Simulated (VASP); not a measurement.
NbSiN3:

```
Nb Si N
1.0
     5.73350    0.00000    0.00000
     0.00000    5.12500    0.00000
    -2.75592    0.00000    5.13419
Nb Si N
2 2 6
Direct
  0.01354 0.78420 0.68480
  0.98646 0.28420 0.31520
  0.65868 0.78380 0.01548
  0.34132 0.28380 0.98452
  0.77311 0.73054 0.79822
  0.89412 0.65580 0.31850
  0.36105 0.61561 0.92186
  0.22689 0.23054 0.20178
  0.63895 0.11561 0.07814
  0.10588 0.15580 0.68150
```

The cell was built by a generator and needn't be a form met in nature.

```yaml
Program: VASP 6.6.1
Task: relaxation of cell and atoms
Functional: PBE
Potentials_or_basis: VASP PAW PBE potentials, release 64 (Nb_sv, Si, N)
Cutoff: 520 eV
k_mesh: 6 × 6 × 6
Occupations: gaussian, width 0.03 eV
Spin: no spin polarisation
```

At the start: pressure 1.1 GPa; volume 15.09 Å³/atom.

Task: How do energy, volume and symmetry change on relaxing?

Result: Over 33 steps the energy falls by 2.3 meV/atom and the volume is 15.37 Å³/atom (+1.9 %); space group P2_1 (No. 4, to 0.05 Å).

The path:
| step | energy change (eV) | largest force (eV/Å) | pressure (GPa) | volume (Å³) |
| --- | --- | --- | --- | --- |
| 1 | 0.0000 | 0.1262 | 1.07 | 150.86 |
| 2 | 0.0023 | 0.3764 | -1.43 | 153.07 |
| 3 | -0.0042 | 0.1427 | -0.06 | 151.84 |
| 4 | -0.0056 | 0.2258 | -0.22 | 152.28 |
| 5 | -0.0059 | 0.1421 | -0.18 | 152.14 |
| 6 | -0.0082 | 0.1365 | -0.12 | 152.21 |
| 7 | -0.0113 | 0.1223 | -0.01 | 152.37 |
| 8 | -0.0140 | 0.0884 | 0.06 | 152.43 |
| 9 | -0.0159 | 0.1465 | 0.17 | 152.53 |
| 10 | -0.0175 | 0.0980 | 0.14 | 152.66 |
| 11 | -0.0186 | 0.1082 | 0.06 | 152.91 |
| 12 | -0.0195 | 0.0836 | 0.02 | 153.02 |
| 13 | -0.0201 | 0.1168 | -0.12 | 153.33 |
| 14 | -0.0202 | 0.0880 | -0.09 | 153.23 |
| 15 | -0.0210 | 0.0606 | -0.02 | 153.28 |
| 16 | -0.0213 | 0.0996 | 0.04 | 153.33 |
| 17 | -0.0218 | 0.0555 | 0.00 | 153.39 |
| 18 | -0.0219 | 0.0733 | -0.05 | 153.44 |
| 19 | -0.0224 | 0.0574 | -0.01 | 153.46 |
| 20 | -0.0227 | 0.0518 | 0.03 | 153.47 |
| 21 | -0.0230 | 0.0206 | 0.03 | 153.51 |
| 22 | -0.0230 | 0.0296 | 0.02 | 153.53 |
| 23 | -0.0231 | 0.0235 | 0.01 | 153.57 |
| 24 | -0.0231 | 0.0297 | -0.02 | 153.62 |
| 25 | -0.0232 | 0.0151 | -0.02 | 153.65 |
| 26 | -0.0232 | 0.0168 | -0.02 | 153.66 |
| 27 | -0.0233 | 0.0184 | 0.03 | 153.64 |
| 28 | -0.0233 | 0.0141 | 0.03 | 153.64 |
| 29 | -0.0233 | 0.0105 | 0.01 | 153.67 |
| 30 | -0.0233 | 0.0137 | 0.01 | 153.67 |
| 31 | -0.0234 | 0.0137 | -0.01 | 153.70 |
| 32 | -0.0233 | 0.0134 | -0.01 | 153.70 |
| 33 | -0.0234 | 0.0068 | 0.00 | 153.70 |

Final structure:
```
CELL_PARAMETERS angstrom
5.74459 0.00000 0.01453
0.00000 5.15778 0.00000
-2.74809 0.00000 5.18058
ATOMIC_POSITIONS crystal
Nb 0.01632 0.78394 0.68562
Nb 0.98368 0.28394 0.31438
Si 0.66048 0.78361 0.02114
Si 0.33952 0.28361 0.97886
N 0.78577 0.73857 0.81227
N 0.88487 0.65024 0.32198
N 0.36255 0.61359 0.91564
N 0.21423 0.23857 0.18773
N 0.63745 0.11359 0.08436
N 0.11513 0.15024 0.67802
```

Time and hardware: the PBE cell relaxation behind this (10 atoms in its input) took 38 min of wall time on 4 MPI ranks of Intel Xeon Platinum 8488C (Sapphire Rapids). Launch command: `mpirun -np 4 vasp_std > vasp.out`. The host was shared, so the time is rough.
